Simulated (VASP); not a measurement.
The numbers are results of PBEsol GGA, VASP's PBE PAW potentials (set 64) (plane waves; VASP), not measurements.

Gaps are without spin-orbit coupling.

**Question.** Order these relaxed crystals by band gap, smallest first: BeI2, Ibam (72); Se, P3_121 (152); Nb2O5, C2/m (12); TeO2, P2_12_12_1 (19).

**Answer.** Se, P3_121 (152) (0.38 eV), Nb2O5, C2/m (12) (2.12 eV), TeO2, P2_12_12_1 (19) (2.93 eV), BeI2, Ibam (72) (3.91 eV)
